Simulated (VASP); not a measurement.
Consider the following.

```
CELL_PARAMETERS angstrom
      4.87306     0.00000     0.00000
      0.00000     4.87306     0.00000
      0.00000     0.00000     3.31043
ATOMIC_POSITIONS crystal
  Mn 0.49740 0.49804 0.50496
  Mn 0.00017 0.99466 0.99054
  F  0.69856 0.69742 0.99953
  F  0.30118 0.30891 0.99917
  F  0.80805 0.19198 0.49674
  F  0.19464 0.80899 0.50907
```

Method: LDA (Ceperley-Alder, Perdew-Zunger) + U (Dudarev), VASP's LDA PAW potentials (set 64) (plane waves; VASP). Settings: 400 eV cut-off, 3×3×5 Γ-centred mesh, Gaussian smearing of 0.050 eV, potentials Mn_pv F, U − J: Mn 3.90 eV.

At this cut-off the stress carries a Pulay error, which pulls relaxed volumes low. Energy and stress use the plane-wave basis of the starting cell. The run has a spin-polarised start and ends ferromagnetic. Other spin orders were not tried in this run.

Question: The ions, cell shape and volume are relaxed. Predict the relaxed structure.

Answer: 
```
CELL_PARAMETERS angstrom
      4.71500     0.00002     0.00139
      0.00003     4.71772    -0.00160
      0.00103    -0.00115     3.22761
ATOMIC_POSITIONS crystal
  Mn 0.50000 0.49960 0.50036
  Mn 0.00015 0.99961 0.99964
  F  0.69668 0.69388 0.00032
  F  0.30230 0.30671 0.00034
  F  0.80311 0.19352 0.50032
  F  0.19776 0.80668 0.49902
```
Space group Pnnm (58), at a tolerance of 0.03 Å. This is rutile (P4₂/mnm, 136) but for a slight distortion close to that tolerance, which may be left over from the displaced start, so the run doesn't establish a lower symmetry. The cell ends with 10.00 μB, on the sites 4.64 4.64 0.07 0.07 0.07 0.07 μB.

Question: How do energy and volume change from the first to the last step?

Answer: The energy (σ→0) changes by -55.7 meV/atom and the volume by -8.7 %, in 18 ionic steps.

The structure comes from a computed database's MnF2 entry; how it stands against other phases isn't given here. In the starting cell atoms are displaced from their ideal sites. This run relaxes it. The k-mesh is coarse (spacing up to 0.44 per Å, 2π included), so the numbers may not be converged in it. The run is one of a series of settings (EDIFFG = -0.01, IBRION = 2, ISIF = 3, NSW = 50 against the base run), some of them coarse on purpose.
